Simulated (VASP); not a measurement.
# Ba3SrTi4O12 (Pm) in VASP: single point with LDA

Aim: the single point of Ba3SrTi4O12 with LDA.

All numbers are computed with VASP 6.6.1; they aren't measurements. Logs are shortened: lines on timing, memory, paths and dates and some standing lists are left out, and cuts for length are marked.

### 1 The cell of the first run

The structure is monoclinic, space group Pm (No. 6). The conventional cell has a = 5.555 Å, b = 5.549 Å, c = 7.829 Å, α = 90.00°, β = 90.06°, γ = 90.00°. Within 2.5 Å of O (site symmetry m) lie 2 Ti at 1.89 to 1.99 Å. O (site symmetry m) has 2 Ti at 1.92 to 2.03 Å within 2.5 Å. Within 2.5 Å of O (site symmetry m) lie 2 Ti at 1.89 to 1.99 Å. Within 2.5 Å of O (site symmetry m) lie 2 Ti at 1.92 to 2.03 Å. Within 2.5 Å of O (site symmetry 1) lie 2 Ti at 1.89 to 2.04 Å. Within 2.5 Å of O (site symmetry 1) lie 2 Ti at 1.89 to 2.04 Å. Within 2.5 Å of O (site symmetry 1) lie 2 Ti at 1.89 to 2.04 Å. Within 2.5 Å of O (site symmetry 1) lie 2 Ti at 1.89 to 2.04 Å.

### 2 Single point, LDA

File INCAR:

```
  PREC = Accurate
  ENCUT = 520
  EDIFF = 1E-6
  ISMEAR = 0
  SIGMA = 0.01
  LREAL = Auto
  LASPH = T
  NELM = 100
  ALGO = Normal
  ISIF = 2
  LWAVE = F
  LCHARG = F
  NBANDS = 96
```

File KPOINTS:

```
regular mesh
0
Gamma
  4 4 4
```

File POSCAR:

```
Ba3SrTi4O12
1.0
    0.0000000000      3.2047657794      4.5374430193
   -5.5487269629      0.0000000000      0.0000000000
    0.0000000000     -6.3902271529      4.5238578780
O Ti Sr Ba
12 4 1 3
Direct
    0.5128772906      0.0000000000      0.0040141317
    0.5077762432      0.0000000000      0.5048993780
    0.0084736480      0.5000000000      0.0040058209
    0.0081640209      0.5000000000      0.5049308924
    0.2582265335      0.2470620648      0.2499185314
    0.2576616237      0.2466239420      0.7574467461
    0.7617756929      0.7504622460      0.2498303022
    0.7620326891      0.7507795238      0.7574763935
    0.2582265335      0.7529379352      0.2499185314
    0.2576616237      0.7533760580      0.7574467461
    0.7617756929      0.2495377540      0.2498303022
    0.7620326891      0.2492204762      0.7574763935
    0.4916116434      0.0000000000      0.2454906617
    0.4912065526      0.0000000000      0.7501299512
    0.9924590426      0.5000000000      0.2453179463
    0.9922019521      0.5000000000      0.7499540758
   -0.0063664911      0.0000000000     -0.0009781870
   -0.0006200812      0.0000000000      0.5003424715
    0.4997843305      0.5000000000      0.0005853983
    0.4998387697      0.5000000000      0.5003635128
```

Potentials or basis: VASP PAW LDA potentials, release 64 (O, Ti_sv, Sr_sv, Ba_sv).

Run with:

```console
cat potpaw_LDA.64/O/POTCAR potpaw_LDA.64/Ti_sv/POTCAR potpaw_LDA.64/Sr_sv/POTCAR potpaw_LDA.64/Ba_sv/POTCAR > POTCAR
mpirun -np 1 vasp_std > vasp.out
```

OUTCAR:

```text
PREC = Accurate
   ENCUT = 520
   EDIFF = 1E-6
   ISMEAR = 0
   LREAL = Auto
   LASPH = T
   NELM = 100
   ISIF = 2

 ion  position               nearest neighbor table
   1  0.513  0.000  0.004-  13 1.89  14 1.99  17 2.67  19 2.78  19 2.78  17 2.88
   2  0.508  0.000  0.505-  14 1.92  13 2.03  18 2.73  20 2.77  20 2.77  18 2.82
   3  0.008  0.500  0.004-  15 1.89  16 1.99  19 2.73  17 2.78  17 2.78  19 2.83
   4  0.008  0.500  0.505-  16 1.92  15 2.03  20 2.73  18 2.78  18 2.78  20 2.82
   5  0.258  0.247  0.250-  13 1.89  15 2.04  19 2.75  20 2.76  18 2.79  17 2.81
   6  0.258  0.247  0.757-  14 1.89  16 2.04  19 2.72  17 2.76  20 2.80  18 2.83
   7  0.762  0.750  0.250-  15 1.89  13 2.04  17 2.73  18 2.74  19 2.80  20 2.81
   8  0.762  0.751  0.757-  16 1.89  14 2.04  17 2.67  19 2.77  18 2.77  20 2.85
   9  0.258  0.753  0.250-  13 1.89  15 2.04  19 2.75  20 2.76  18 2.79  17 2.81
  10  0.258  0.753  0.757-  14 1.89  16 2.04  19 2.72  17 2.76  20 2.80  18 2.83
  11  0.762  0.250  0.250-  15 1.89  13 2.04  17 2.73  18 2.74  19 2.80  20 2.81
  12  0.762  0.249  0.757-  16 1.89  14 2.04  17 2.67  19 2.77  18 2.77  20 2.85
  13  0.492  0.000  0.245-   5 1.89   9 1.89   1 1.89   2 2.03   7 2.04  11 2.04  19 3.37  19 3.37
                            17 3.37  18 3.38  17 3.39  20 3.42  20 3.42  18 3.46
  14  0.491  0.000  0.750-   6 1.89  10 1.89   2 1.92   1 1.99   8 2.04  12 2.04  18 3.36  17 3.38
                            20 3.39  20 3.39  19 3.40  19 3.40  17 3.41  18 3.43
  15  0.992  0.500  0.245-   7 1.89  11 1.89   3 1.89   4 2.03   9 2.04   5 2.04  19 3.34  17 3.38
                            17 3.38  20 3.39  19 3.41  18 3.42  18 3.42  20 3.46
  16  0.992  0.500  0.750-   8 1.89  12 1.89   4 1.92   3 1.99  10 2.04   6 2.04  20 3.36  19 3.36
                            17 3.39  17 3.39  18 3.39  18 3.39  20 3.43  19 3.44
  17  0.994  0.000  0.999-   1 2.67   8 2.67  12 2.67  11 2.73   7 2.73   6 2.76  10 2.76   3 2.78
                             3 2.78   5 2.81   9 2.81   1 2.88  13 3.37  15 3.38  15 3.38  14 3.38
  18  0.999  0.000  0.500-   2 2.73   7 2.74  11 2.74   8 2.77  12 2.77   4 2.78   4 2.78   9 2.79
                             5 2.79   2 2.82  10 2.83   6 2.83  14 3.36  13 3.38  16 3.39  16 3.39
  19  0.500  0.500  0.001-   6 2.72  10 2.72   3 2.73   9 2.75   5 2.75   8 2.77  12 2.77   1 2.78
                             1 2.78   7 2.80  11 2.80   3 2.83  15 3.34  16 3.36  13 3.37  13 3.37
  20  0.500  0.500  0.500-   4 2.73   5 2.76   9 2.76   2 2.77   2 2.77  10 2.80   6 2.80  11 2.81
                             7 2.81   4 2.82  12 2.85   8 2.85  16 3.36  15 3.39  14 3.39  14 3.39

  LATTYP: Found a simple monoclinic cell.
 ALAT       =     5.5550799143
 B/A-ratio  =     0.9988563708
 C/A-ratio  =     1.4094217356
 COS(beta)  =    -0.0010936427

  Lattice vectors:

 A1 = (   0.0000000000,   3.2047657794,   4.5374430193)
 A2 = (   5.5487269629,   0.0000000000,   0.0000000000)
 A3 = (   0.0000000000,   6.3902271529,  -4.5238578780)

Analysis of symmetry for initial positions (statically):
=====================================================================
 Subroutine PRICEL returns:
 Original cell was already a primitive cell.

 Routine SETGRP: Setting up the symmetry group for a
 simple monoclinic supercell.

[... 175 lines left out ...]
  volume/ion in A,a.u.               =      12.07        81.43
  Fermi-wavevector in a.u.,A,eV,Ry     =   1.427502  2.697587 27.725418  2.037761
  Thomas-Fermi vector in A             =   2.547664
   LORBIT       =      0    0 simple, 1 ext, 2 COOP (PROOUT), +10 PAW based schemes
   GGA     = CA    functional components
   LHFCALC =     F    Hartree Fock is set to
   AEXX    =    0.0000 exact exchange contribution
   IVDW    =     0    specifies the selected vdW correction
   LEPSILON=     F    determine dielectric tensor
   LRPA    =     F    only Hartree local field effects (RPA)
 non-spin polarized calculation
 Gauss-broadening in eV      SIGMA  =   0.01
  energy-cutoff  :      520.00
  volume of cell :      241.33
 maximum number of plane-waves:      6549
 NGX is ok and might be reduce to    42
   NGX = 21   NGY = 21   NGZ = 29

 number of electron     159.9999979 magnetization

 Free energy of the ion-electron system (eV)
  ---------------------------------------------------
  ext. energy  EPLUGINS =         0.00000000
  ---------------------------------------------------
  free energy    TOTEN  =      -176.58087893 eV

  energy without entropy =     -176.58087893  energy(sigma->0) =     -176.58087893

 E-fermi :   4.0190     XC(G=0): -11.9672

 val. band max:        3.9403382537   @ k =   0.0000   0.0000   0.0000
 cond. band min:       5.9022949505   @ k =   0.0000   0.0000   0.0000
 fundamental gap:      1.9619566968
 Fermi energy:         4.0189607755

 k-point     1 :       0.0000    0.0000    0.0000
  band No.  band energies     occupation
      1     -51.6276      2.00000
      2     -51.6260      2.00000
      3     -51.6244      2.00000
      4     -51.6228      2.00000
      5     -28.4303      2.00000
      6     -28.3644      2.00000
[... 2269 lines left out ...]
     91       7.4427      0.00000
     92       7.4517      0.00000

 [... further k-points ...]

 [bands above 92 left out]

------------------------ aborting loop because EDIFF is reached ----------------------------------------

  FORCE on cell =-STRESS in cart. coord.  units (eV):
  Direction    XX          YY          ZZ          XY          YZ          ZX
  --------------------------------------------------------------------------------------
  -------------------------------------------------------------------------------------
  Total        3.2733711      3.2303947      3.1895886      0.0000000      0.0126330      0.0000000
  in kB       21.7315723     21.4462565     21.1753485      0.0000000      0.0838692      0.0000000
  external PRESSURE =      21.4510591 kB  Pullay stress =       0.0000000 kB

 VOLUME and BASIS-vectors are now :
 -----------------------------------------------------------------------------
  energy-cutoff  :      520.00
  volume of cell :      241.33
      direct lattice vectors                 reciprocal lattice vectors
     0.000000000  3.204765779  4.537443019     0.000000000  0.104013001  0.146924753
    -5.548726963  0.000000000  0.000000000    -0.180221519  0.000000000  0.000000000
     0.000000000 -6.390227153  4.523857878     0.000000000 -0.104325352  0.073684301

 POSITION                                       TOTAL-FORCE (eV/Angst)
 -----------------------------------------------------------------------------------
      0.00000      1.61800      2.34531         0.000000      0.029538     -0.017081
      0.00000     -1.59912      4.58810         0.000000      0.016356     -0.028321
     -2.77436      0.00156      0.05657         0.000000      0.019824     -0.032675
     -2.77436     -3.20046      2.32128         0.000000      0.015825     -0.030201
     -1.37088     -0.76948      2.30228        -0.007337     -0.013763     -0.059774
     -1.36845     -4.01451      4.59571        -0.012529     -0.051355     -0.047536
[... 12 lines left out ...]
     -2.77436      1.59795      2.27039         0.000000      0.005106      0.032436
     -2.77436     -1.59557      4.53156         0.000000      0.003548      0.031197
 -----------------------------------------------------------------------------------
    total drift:                               -0.000000      0.011629      0.014711

  FREE ENERGIE OF THE ION-ELECTRON SYSTEM (eV)
  ---------------------------------------------------
  free  energy   TOTEN  =      -176.5808789295 eV

  energy  without entropy=     -176.5808789295  energy(sigma->0) =     -176.58087893
```

OSZICAR:

```text
N       E                     dE             d eps       ncg     rms          rms(c)
DAV:   1     0.215156179641E+04    0.21516E+04   -0.79872E+04  5760   0.183E+03
DAV:   2     0.193485674017E+03   -0.19581E+04   -0.18557E+04  5992   0.536E+02
DAV:   3    -0.189348923752E+03   -0.38283E+03   -0.36997E+03  7208   0.216E+02
DAV:   4    -0.216052816234E+03   -0.26704E+02   -0.26624E+02  8128   0.604E+01
DAV:   5    -0.217595387884E+03   -0.15426E+01   -0.15418E+01  9216   0.120E+01    0.499E+01
DAV:   6    -0.176541219229E+03    0.41054E+02   -0.23970E+02  8336   0.795E+01    0.246E+01
DAV:   7    -0.177178467148E+03   -0.63725E+00   -0.44199E+01  8112   0.270E+01    0.161E+01
DAV:   8    -0.177109694988E+03    0.68772E-01   -0.86159E+00  7912   0.167E+01    0.661E+00
DAV:   9    -0.176583407492E+03    0.52629E+00   -0.26338E+00  8232   0.966E+00    0.187E+00
DAV:  10    -0.176639565743E+03   -0.56158E-01   -0.63285E-01  7264   0.296E+00    0.202E+00
DAV:  11    -0.176580271491E+03    0.59294E-01   -0.21574E-01  7728   0.250E+00    0.255E-01
DAV:  12    -0.176581568197E+03   -0.12967E-02   -0.25745E-02  7640   0.530E-01    0.286E-01
DAV:  13    -0.176580882413E+03    0.68578E-03   -0.24107E-03  7960   0.296E-01    0.129E-01
DAV:  14    -0.176580866790E+03    0.15623E-04   -0.76630E-04  8352   0.146E-01    0.827E-02
DAV:  15    -0.176580888608E+03   -0.21817E-04   -0.26353E-04  8696   0.761E-02    0.331E-02
DAV:  16    -0.176580880545E+03    0.80628E-05   -0.79208E-05  8104   0.565E-02    0.146E-02
DAV:  17    -0.176580879547E+03    0.99861E-06   -0.10948E-05  7360   0.183E-02    0.109E-02
DAV:  18    -0.176580878930E+03    0.61706E-06   -0.96786E-06  6584   0.223E-02
   1 F= -.17658088E+03 E0= -.17658088E+03  d E =-.125698E-30
```

stdout:

```text
POSCAR found type information on POSCAR O TiSrBa
 POSCAR found :  4 types and      20 ions
 scaLAPACK will be used
 LDA part: xc-table for (Slater(with rela. corr.)+CA(PZ))
 , standard interpolation
 POSCAR, INCAR and KPOINTS ok, starting setup
 FFT: planning ... GRIDC
 FFT: planning ... GRID_SOFT
 FFT: planning ... GRID
 WAVECAR not read
 entering main loop
```

Run time: 11 min. Hardware: 1 thread of Intel Xeon 6975P-C (Granite Rapids), shared host; peak memory 0.54 GiB.

Results:

```yaml
Free_energy: -176.5809 eV
Pressure: 2.1 GPa
Largest_force: 0.080 eV/Å
Band_gap_on_the_k_mesh: 1.96 eV
```

Forces in eV/Å, atoms in the order of the input:
```
O    0.000  0.030 -0.017
O    0.000  0.016 -0.028
O    0.000  0.020 -0.033
O    0.000  0.016 -0.030
O   -0.007 -0.014 -0.060
O   -0.013 -0.051 -0.048
O   -0.046  0.014 -0.034
O   -0.047 -0.027 -0.002
O    0.007 -0.014 -0.060
O    0.013 -0.051 -0.048
O    0.046  0.014 -0.034
O    0.047 -0.027 -0.002
Ti   0.000  0.013  0.063
Ti   0.000  0.017  0.075
Ti   0.000  0.015  0.070
Ti   0.000  0.013  0.079
Sr   0.000  0.003  0.012
Ba   0.000  0.006  0.033
Ba   0.000  0.005  0.032
Ba   0.000  0.004  0.031
```

Levels at points of the mesh, in eV from the valence-band top:
```
           k point  band 78  band 79  band 80  band 81  band 82  band 83
(0.00, 0.00, 0.00)    -0.03    -0.01     0.00     1.96     2.01     2.07
(0.50, 0.00, 0.00)    -0.58    -0.53    -0.49     2.93     2.99     3.06
(0.00, 0.50, 0.00)    -0.57    -0.54    -0.48     2.88     2.93     3.09
(0.50, 0.50, 0.00)    -0.75    -0.11    -0.09     2.15     2.19     3.81
(0.00, 0.00, 0.50)    -0.52    -0.08    -0.07     2.11     2.12     2.92
(0.50, 0.00, 0.50)    -0.65    -0.63    -0.61     3.35     3.37     3.43
(0.00, 0.50, 0.50)    -0.65    -0.64    -0.62     3.34     3.36     3.36
(0.50, 0.50, 0.50)    -0.55    -0.52    -0.50     3.00     3.03     3.06
```

Caveat: spin-orbit coupling is left out, which moves the levels of the heavy elements.
